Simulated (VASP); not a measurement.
A convergence study with VASP on W (bcc): one setting is varied, all else stays as given below, so the limit is that of these other settings.

```yaml
crystal:
  lattice:
    - [-1.58000, 1.58000, 1.58000]
    - [1.58000, -1.58000, 1.58000]
    - [1.58000, 1.58000, -1.58000]
  atoms:
    - { symbol: W, position: [0.00000, 0.00000, 0.00000] }
```

These are PBEsol GGA, VASP's PBE PAW potentials (set 64) (plane waves; VASP) values and carry that method's errors. The tightest run used: 550 eV cut-off, 26×26×26 Γ-centred mesh, tetrahedra with Blöchl corrections, potentials W_sv.

| setting | E (eV/atom) | pressure (GPa) | irreducible k-points |
|---|---|---|---|
| 3×3×3 mesh | -13.4336 | 7.24 | 4 |
| 4×4×4 mesh | -13.6697 | 2.11 | 8 |
| 5×5×5 mesh | -13.8206 | -0.43 | 10 |
| 6×6×6 mesh | -13.7933 | -0.43 | 16 |
| 7×7×7 mesh | -13.7674 | 0.38 | 20 |
| 8×8×8 mesh | -13.8010 | -0.27 | 29 |
| 9×9×9 mesh | -13.8042 | -0.33 | 35 |
| 10×10×10 mesh | -13.7982 | -0.40 | 47 |
| 11×11×11 mesh | -13.8006 | -0.44 | 56 |
| 12×12×12 mesh | -13.8050 | -0.59 | 72 |
| 13×13×13 mesh | -13.8049 | -0.70 | 84 |
| 14×14×14 mesh | -13.8024 | -0.66 | 104 |

### Question
These are the cheaper rows. Estimate the results at 26×26×26 mesh, and how far the last row shown lies from them.

### Answer

```
quantity        tightest run  last row shown is off by
--------------  ------------  ------------------------
E (eV/atom)         -13.8050                    0.0026
pressure (GPa)         -1.00                      0.34
```

The compound is W in the bcc structure. The cell was not relaxed at this level.
